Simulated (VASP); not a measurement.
An input for the unnamed code (written as the equivalent of a VASP run, and not itself run):

Unnamed-code input:
```yaml
crystal:
  lattice:
    - [0.0000000, 3.2572640, 3.2572640]
    - [3.2572640, 0.0000000, 3.2572640]
    - [3.2572640, 3.2572640, 0.0000000]
  atoms:
    - { symbol: Ca, position: [0.0000000, 0.0000000, 0.0000000] }
    - { symbol: Te, position: [0.5000000, 0.5000000, 0.5000000] }
kpoints:
  mp_grid: { grid: [7, 7, 7] }
hamiltonian:
  xc: r2scan
  pseudopotentials: { kind: paw }
scf:
  occupations: { method: gaussian, width: 0.05 }
  max_iter: 100
output: { forces: true, stress: true, eigenvalues: true }
```

Q: Write the VASP files for the same calculation (r2SCAN).

A: Several could match; the one computed here: 
**INCAR**
```
SYSTEM = CaTe
PREC = Accurate
ENCUT = 520
EDIFF = 1E-7
NELM = 100
ALGO = Normal
LREAL = .FALSE.
LASPH = .TRUE.
ISMEAR = 0
SIGMA = 0.05
METAGGA = R2SCAN
LMIXTAU = .TRUE.
LMAXMIX = 4
LWAVE = .FALSE.
LCHARG = .FALSE.
ISIF = 2
```

POSCAR:
```
CaTe
1
    0.0000000000     3.2572639605     3.2572639605
    3.2572639605     0.0000000000     3.2572639605
    3.2572639605     3.2572639605     0.0000000000
Ca Te
1 1
Direct
  0.0000000000   0.0000000000   0.0000000000
  0.5000000000   0.5000000000   0.5000000000
```

File KPOINTS:
```
K-points
0
Gamma
7 7 7
```

POTCAR, in this order: Ca_sv Te (PBE.64 set). Program: vasp_std.

What does not carry over: each code has its own PAW files, so the cut-off isn't converted (ENCUT is set for VASP's; basis.ecutwfc is left out, and the unnamed code then takes the one that its files recommend); the unnamed code stops its SCF on the density residual and VASP on the energy change (EDIFF).

The compound is CaTe in the rock salt structure. This cell is one point of a volume scan, at 1.06 of the reference volume.
